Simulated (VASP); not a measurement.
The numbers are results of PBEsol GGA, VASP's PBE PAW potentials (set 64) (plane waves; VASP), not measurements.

VASP input:

INCAR:
```
SYSTEM = CuGaSe2
PREC = Accurate
ENCUT = 500
EDIFF = 1E-6
NELM = 100
ALGO = Normal
LREAL = .FALSE.
LASPH = .TRUE.
ISMEAR = 0
SIGMA = 0.05
GGA = PS
LMAXMIX = 4
LWAVE = .FALSE.
LCHARG = .FALSE.
IBRION = 2
ISIF = 3
NSW = 40
EDIFFG = -0.02
PSTRESS = 200
```

KPOINTS:
```
Regular mesh
0
Gamma
 6 6 6
0 0 0
```

File POSCAR:
```
CuGaSe2
1.0
 -2.6908049141   2.6908049141   5.3403040544
  2.6908049141  -2.6908049141   5.3403040544
  2.6908049141   2.6908049141  -5.3403040544
Ga Cu Se
2 2 4
Cart
  0.0000000000   0.0000000000   5.3403040544
  2.6908049141   0.0000000000   2.6701520272
  0.0000000000   0.0000000000   0.0000000000
 -0.0000000000   2.6908049141   2.6701520272
  1.3924722774   1.3454024571   6.6753800680
  4.0362073711   1.2983326367  -1.3350760136
  1.2983326367   1.3454024571   1.3350760136
 -1.3454024571   1.3924722774   4.0052280408
```

POTCAR, in this order: Ga_d Cu Se (PBE.64 set). Program: vasp_std.

Output of the run:

**OUTCAR**
```
 ion  position               nearest neighbor table
   1  0.500  0.500  0.000-   6 2.35   7 2.35   8 2.35   5 2.35
   2  0.250  0.750  0.500-   7 2.35   6 2.35   5 2.35   8 2.35
   3  0.000  0.000  0.000-   5 2.30   6 2.30   7 2.30   8 2.30
   4  0.750  0.250  0.500-   5 2.30   6 2.30   7 2.30   8 2.30
   5  0.875  0.884  0.509-   3 2.30   4 2.30   2 2.35   1 2.35
   6  0.116  0.625  0.991-   3 2.30   4 2.30   2 2.35   1 2.35
   7  0.375  0.366  0.491-   3 2.30   4 2.30   1 2.35   2 2.35
   8  0.634  0.125  0.009-   3 2.30   4 2.30   1 2.35   2 2.35
  LATTYP: Found a body centered tetragonal cell.
 ALAT       =     5.3816098282
 C/A-ratio  =     1.9846492871
 Subroutine PRICEL returns:
 Original cell was already a primitive cell.
 Subroutine GETGRP returns: Found  8 space group operations
The static configuration has the point symmetry S_4 .
 The point group associated with its full space group is D_2d.
The dynamic configuration has the point symmetry S_4 .
 Subroutine INISYM returns: Found  8 space group operations
 Subroutine IBZKPT returns following result:
 Found     30 irreducible k-points:

 Following reciprocal coordinates:
            Coordinates               Weight
  0.000000  0.000000  0.000000      1.000000
  0.166667  0.000000  0.000000      8.000000
  0.333333  0.000000 -0.000000      8.000000
  0.500000  0.000000  0.000000      4.000000
  0.166667  0.166667  0.000000      8.000000
  0.333333  0.166667  0.000000     16.000000
  0.500000  0.166667  0.000000     16.000000
 -0.333333  0.166667  0.000000     16.000000
 -0.166667  0.166667  0.000000      4.000000
  0.333333  0.333333 -0.000000      8.000000
  0.500000  0.333333  0.000000     16.000000
 -0.333333  0.333333  0.000000      4.000000
  0.500000  0.500000  0.000000      2.000000
  0.166667  0.166667  0.166667      8.000000
  0.333333  0.166667  0.166667      8.000000
 -0.166667  0.166667  0.166667      4.000000
  0.333333  0.333333  0.166667      4.000000
 -0.333333  0.333333  0.166667      8.000000
 -0.166667  0.333333  0.166667      8.000000
  0.500000  0.500000  0.166667      4.000000
 -0.333333  0.500000  0.166667     16.000000
 -0.166667  0.500000  0.166667      8.000000
 -0.333333 -0.333333  0.166667      8.000000
 -0.166667 -0.333333  0.166667      8.000000
 -0.166667 -0.166667  0.166667      2.000000
 -0.333333  0.333333  0.333333      4.000000
  0.500000  0.500000  0.333333      4.000000
 -0.333333  0.500000  0.333333      8.000000
 -0.333333 -0.333333  0.333333      2.000000
  0.500000  0.500000  0.500000      1.000000
   k-points           NKPTS =     30   k-points in BZ     NKDIM =     30   number of bands    NBANDS=     43
   number of dos      NEDOS =    301   number of ions     NIONS =      8
   total plane-waves  NPLWV = 110592
   dimension x,y,z NGX =    48 NGY =   48 NGZ =   48
   dimension x,y,z NGXF=    96 NGYF=   96 NGZF=   96
   ions per type =               2   2   4
   PREC   = accura    normal or accurate (medium, high low for compatibility)
   ISTART =      0    job   : 0-new  1-cont  2-samecut
   ICHARG =      2    charge: 1-file 2-atom 10-const
   ISPIN  =      1    spin polarized calculation?
   LNONCOLLINEAR =      F non collinear calculations
   LSORBIT =      F    spin-orbit coupling
   INIWAV =      1    electr: 0-lowe 1-rand  2-diag
   ENCUT  =  500.0 eV  36.75 Ry    6.06 a.u.  11.96 11.96 11.96*2*pi/ulx,y,z
   NELM   =    100;   NELMIN=  2; NELMDL= -5     # of ELM steps
   EDIFF  = 0.1E-05   stopping-criterion for ELM
   LREAL  =      F    real-space projection
   NLSPLINE    = F    spline interpolate recip. space projectors
   LMAXMIX     =    4 max onsite mixed and CHGCAR
   VOSKOWN=      0    Vosko Wilk Nusair interpolation
   EDIFFG = -.2E-01   stopping-criterion for IOM
...
```

### OSZICAR
```
...
DAV:   3    -0.258592819954E+02   -0.12577E+03   -0.12196E+03  3155   0.220E+02
DAV:   4    -0.358742855651E+02   -0.10015E+02   -0.98978E+01  3637   0.614E+01
DAV:   5    -0.361655354498E+02   -0.29125E+00   -0.29028E+00  3749   0.116E+01    0.144E+01
DAV:   6    -0.363102489428E+02   -0.14471E+00   -0.47472E+01  3551   0.113E+02    0.103E+01
DAV:   7    -0.337986390788E+02    0.25116E+01   -0.11017E+01  3248   0.810E+01    0.410E+00
DAV:   8    -0.340712647459E+02   -0.27263E+00   -0.51570E+00  4080   0.284E+01    0.349E+00
DAV:   9    -0.339100489795E+02    0.16122E+00   -0.12603E+00  3653   0.205E+01    0.489E-01
DAV:  10    -0.339158699839E+02   -0.58210E-02   -0.72633E-02  4373   0.401E+00    0.291E-01
DAV:  11    -0.339159242917E+02   -0.54308E-04   -0.18838E-02  3760   0.245E+00    0.142E-01
DAV:  12    -0.339156999999E+02    0.22429E-03   -0.29711E-03  3712   0.115E+00    0.168E-02
DAV:  13    -0.339157135373E+02   -0.13537E-04   -0.23508E-04  3842   0.204E-01    0.165E-02
DAV:  14    -0.339157154714E+02   -0.19341E-05   -0.32821E-05  3637   0.811E-02    0.437E-03
DAV:  15    -0.339157156555E+02   -0.18405E-06   -0.24501E-06  2268   0.312E-02
   1 F= -.14608937E+02 E0= -.14608937E+02  d E =-.146089E+02
       N       E                     dE             d eps       ncg     rms          rms(c)
DAV:   1    -0.637110058308E+02   -0.29795E+02   -0.41918E+02  2830   0.337E+02    0.545E+01
DAV:   2    -0.676120789520E+02   -0.39011E+01   -0.62283E+02  3257   0.455E+02    0.305E+01
DAV:   3    -0.337535717891E+02    0.33859E+02   -0.16505E+02  3797   0.192E+02    0.130E+01
DAV:   4    -0.304901780787E+02    0.32634E+01   -0.47262E+01  4031   0.164E+02    0.109E+01
DAV:   5    -0.306345106370E+02   -0.14433E+00   -0.14378E+01  3583   0.294E+01    0.697E+00
DAV:   6    -0.302739174974E+02    0.36059E+00   -0.94730E-01  3824   0.183E+01    0.460E+00
DAV:   7    -0.303232826626E+02   -0.49365E-01   -0.69782E-01  4006   0.708E+00    0.285E+00
DAV:   8    -0.301998013034E+02    0.12348E+00   -0.50231E-01  3551   0.141E+01    0.874E-01
DAV:   9    -0.301973785177E+02    0.24228E-02   -0.56579E-02  3604   0.199E+00    0.743E-01
DAV:  10    -0.301977073793E+02   -0.32886E-03   -0.56328E-03  3688   0.847E-01    0.652E-01
DAV:  11    -0.301967044143E+02    0.10030E-02   -0.12839E-03  4096   0.959E-01    0.373E-01
DAV:  12    -0.301960108236E+02    0.69359E-03   -0.17052E-03  4348   0.510E-01    0.186E-01
DAV:  13    -0.301959382761E+02    0.72548E-04   -0.36121E-04  3624   0.161E-01    0.132E-01
DAV:  14    -0.301958058414E+02    0.13243E-03   -0.20833E-04  4304   0.165E-01    0.607E-02
DAV:  15    -0.301957813004E+02    0.24541E-04   -0.11235E-04  3722   0.662E-02    0.154E-02
DAV:  16    -0.301957808644E+02    0.43597E-06   -0.10503E-05  3869   0.390E-02    0.120E-02
DAV:  17    -0.301957801952E+02    0.66928E-06   -0.18343E-06  1687   0.336E-02
   2 F= -.14112384E+02 E0= -.14112384E+02  d E =0.496553E+00
       N       E                     dE             d eps       ncg     rms          rms(c)
DAV:   1    -0.413704829212E+02   -0.11175E+02   -0.16845E+02  2598   0.257E+02    0.198E+01
DAV:   2    -0.346055823386E+02    0.67649E+01   -0.43903E+01  3224   0.165E+02    0.661E+00
DAV:   3    -0.335624712458E+02    0.10431E+01   -0.88532E+00  3621   0.581E+01    0.572E+00
DAV:   4    -0.329739648230E+02    0.58851E+00   -0.29342E+00  3936   0.239E+01    0.889E-01
DAV:   5    -0.329397144735E+02    0.34250E-01   -0.18950E-01  3697   0.556E+00    0.469E-01
DAV:   6    -0.329335917935E+02    0.61227E-02   -0.10034E-02  3944   0.150E+00    0.189E-01
DAV:   7    -0.329326990389E+02    0.89275E-03   -0.81716E-03  3162   0.642E-01    0.484E-02
DAV:   8    -0.329327305965E+02   -0.31558E-04   -0.55880E-04  3459   0.327E-01    0.300E-02
DAV:   9    -0.329327344384E+02   -0.38419E-05   -0.81649E-05  3505   0.147E-01    0.989E-03
DAV:  10    -0.329327355209E+02   -0.10825E-05   -0.85291E-06  3279   0.551E-02    0.617E-03
DAV:  11    -0.329327351024E+02    0.41848E-06   -0.23316E-06  1699   0.280E-02
   3 F= -.14986153E+02 E0= -.14986153E+02  d E =-.377216E+00
       N       E                     dE             d eps       ncg     rms          rms(c)
DAV:   1    -0.329020126357E+02    0.30723E-01   -0.47859E-02  2694   0.399E+00    0.396E-01
DAV:   2    -0.329003515382E+02    0.16611E-02   -0.25611E-02  2973   0.379E+00    0.186E-01
DAV:   3    -0.328993751031E+02    0.97644E-03   -0.63694E-03  3229   0.193E+00    0.957E-02
DAV:   4    -0.328991849182E+02    0.19018E-03   -0.47383E-04  3617   0.167E-01    0.345E-02
DAV:   5    -0.328991649732E+02    0.19945E-04   -0.11130E-04  3490   0.205E-01    0.862E-03
DAV:   6    -0.328991643118E+02    0.66137E-06   -0.11504E-05  2974   0.285E-02    0.343E-03
DAV:   7    -0.328991639770E+02    0.33479E-06   -0.19027E-06  1540   0.151E-02
   4 F= -.14986433E+02 E0= -.14986433E+02  d E =-.377496E+00
       N       E                     dE             d eps       ncg     rms          rms(c)
DAV:   1    -0.328736875065E+02    0.25477E-01   -0.30818E-02  2640   0.320E+00    0.318E-01
DAV:   2    -0.328726129953E+02    0.10745E-02   -0.16451E-02  2970   0.305E+00    0.149E-01
DAV:   3    -0.328719877987E+02    0.62520E-03   -0.41000E-03  3229   0.155E+00    0.768E-02
DAV:   4    -0.328718654781E+02    0.12232E-03   -0.30221E-04  3657   0.135E-01    0.276E-02
DAV:   5    -0.328718528168E+02    0.12661E-04   -0.70495E-05  3488   0.163E-01    0.693E-03
DAV:   6    -0.328718524634E+02    0.35344E-06   -0.72646E-06  2806   0.228E-02
   5 F= -.14986296E+02 E0= -.14986296E+02  d E =-.377358E+00
       N       E                     dE             d eps       ncg     rms          rms(c)
DAV:   1    -0.329626055168E+02   -0.90753E-01   -0.26720E-01  2870   0.927E+00    0.887E-01
DAV:   2    -0.329542944647E+02    0.83111E-02   -0.13087E-01  3064   0.847E+00    0.412E-01
DAV:   3    -0.329498404074E+02    0.44541E-02   -0.32137E-02  3287   0.418E+00    0.218E-01
DAV:   4    -0.329489851057E+02    0.85530E-03   -0.34157E-03  4205   0.445E-01    0.747E-02
DAV:   5    -0.329488557766E+02    0.12933E-03   -0.40365E-04  3709   0.382E-01    0.261E-02
DAV:   6    -0.329488390994E+02    0.16677E-04   -0.98968E-05  3250   0.843E-02    0.666E-03
DAV:   7    -0.329488402107E+02   -0.11113E-05   -0.16723E-05  3477   0.330E-02    0.675E-03
DAV:   8    -0.329488401608E+02    0.49903E-07   -0.35145E-07  1528   0.913E-03
   6 F= -.14986334E+02 E0= -.14986334E+02  d E =-.385103E-04
       N       E                     dE             d eps       ncg     rms          rms(c)
DAV:   1    -0.329135512517E+02    0.35289E-01   -0.69324E-02  2878   0.470E+00    0.457E-01
DAV:   2    -0.329114706947E+02    0.20806E-02   -0.35723E-02  3045   0.435E+00    0.217E-01
DAV:   3    -0.329102079856E+02    0.12627E-02   -0.87479E-03  3298   0.222E+00    0.110E-01
DAV:   4    -0.329100016536E+02    0.20633E-03   -0.94635E-04  4133   0.192E-01    0.425E-02
DAV:   5    -0.329099645374E+02    0.37116E-04   -0.13629E-04  3682   0.229E-01    0.142E-02
DAV:   6    -0.329099610314E+02    0.35059E-05   -0.30068E-05  3205   0.448E-02    0.320E-03
DAV:   7    -0.329099612436E+02   -0.21213E-06   -0.44646E-06  2456   0.180E-02
   7 F= -.14986718E+02 E0= -.14986718E+02  d E =-.422062E-03
       N       E                     dE             d eps       ncg     rms          rms(c)
DAV:   1    -0.328992776660E+02    0.10683E-01   -0.24344E-02  3570   0.136E+00    0.161E-01
DAV:   2    -0.328991831934E+02    0.94473E-04   -0.52337E-03  3616   0.143E+00    0.758E-02
DAV:   3    -0.328990353236E+02    0.14787E-03   -0.13020E-03  3682   0.789E-01    0.374E-02
DAV:   4    -0.328990190605E+02    0.16263E-04   -0.11668E-04  3634   0.664E-02    0.218E-02
DAV:   5    -0.328990139035E+02    0.51570E-05   -0.20720E-05  3646   0.910E-02    0.572E-03
DAV:   6    -0.328990135868E+02    0.31669E-06   -0.27166E-06  1943   0.246E-02
   8 F= -.14986979E+02 E0= -.14986979E+02  d E =-.261457E-03
```

### OUTCAR
```
------------------------ aborting loop because EDIFF is reached ----------------------------------------
  FORCE on cell =-STRESS in cart. coord.  units (eV):
  Direction    XX          YY          ZZ          XY          YZ          ZX
  --------------------------------------------------------------------------------------
  Total       17.8921626     17.8921626     17.8753234      0.0000000     -0.0000000      0.0000000
  in kB      199.7781160    199.7781160    199.5900948      0.0000000     -0.0000000      0.0000000
  external PRESSURE =      -0.2845577 kB  Pullay stress =     200.0000000 kB
  volume of cell :      143.49
      direct lattice vectors                 reciprocal lattice vectors
    -2.624698220  2.624698220  5.207229994     0.000000000  0.190498091  0.096020341
     2.624698220 -2.624698220  5.207229994     0.190498091  0.000000000  0.096020341
     2.624698220  2.624698220 -5.207229994     0.190498091  0.190498091  0.000000000
 POSITION                                       TOTAL-FORCE (eV/Angst)
 -----------------------------------------------------------------------------------
      2.62470      2.62470      0.00000         0.000000      0.000000     -0.000000
      2.62470     -0.00000      2.60361         0.000000     -0.000000     -0.000000
      2.62470      2.62470      5.20723         0.000000      0.000000      0.000000
     -0.00000      2.62470      2.60361         0.000000      0.000000     -0.000000
      1.36227      1.31235      6.50904         0.004567      0.000000     -0.000000
      3.93705      1.26242     -1.30181         0.000000     -0.004567     -0.000000
      1.26242      1.31235      1.30181        -0.004567     -0.000000     -0.000000
     -1.31235      1.36227      3.90542         0.000000      0.004567     -0.000000
 -----------------------------------------------------------------------------------
    total drift:                                0.000007      0.000007      0.000006
  FREE ENERGIE OF THE ION-ELECTRON SYSTEM (eV)
  ---------------------------------------------------
  free  energy   TOTEN  =       -32.8990135868 eV

  energy  without entropy=      -32.8990135868  energy(sigma->0) =      -32.89901359
  enthalpy is  TOTEN    =       -14.9869790442 eV   P V=       17.9120345425

 reached required accuracy - stopping structural energy minimisation
```
(Selected blocks of OUTCAR.)

**CONTCAR**
```
CuGaSe2
   1.00000000000000
    -2.6246982199205360    2.6246982199205360    5.2072299935854582
     2.6246982199205360   -2.6246982199205360    5.2072299935854582
     2.6246982199205360    2.6246982199205360   -5.2072299935854582
  Ga              Cu              Se
     2     2     4
Direct
     0.5000000000000000    0.5000000000000000    1.0000000000000000
     0.2500000000000000    0.7500000000000000    0.5000000000000000
     1.0000000000000000    1.0000000000000000    1.0000000000000000
     0.7500000000000000    0.2500000000000000    0.5000000000000000
     0.8750000000000000    0.8845106597702960    0.5095106597702960
     0.1154893402297040    0.6250000000000000    0.9904893402297040
     0.3750000000000000    0.3654893402297040    0.4904893402297040
     0.6345106597702960    0.1250000000000000    0.0095106597702960
```

Energy and stress use the plane-wave basis of the starting cell.

The compound is CuGaSe2 in the chalcopyrite structure. This run relaxes it under an external pressure of 20 GPa. Symmetry was kept, so distortions that lower it aren't found.
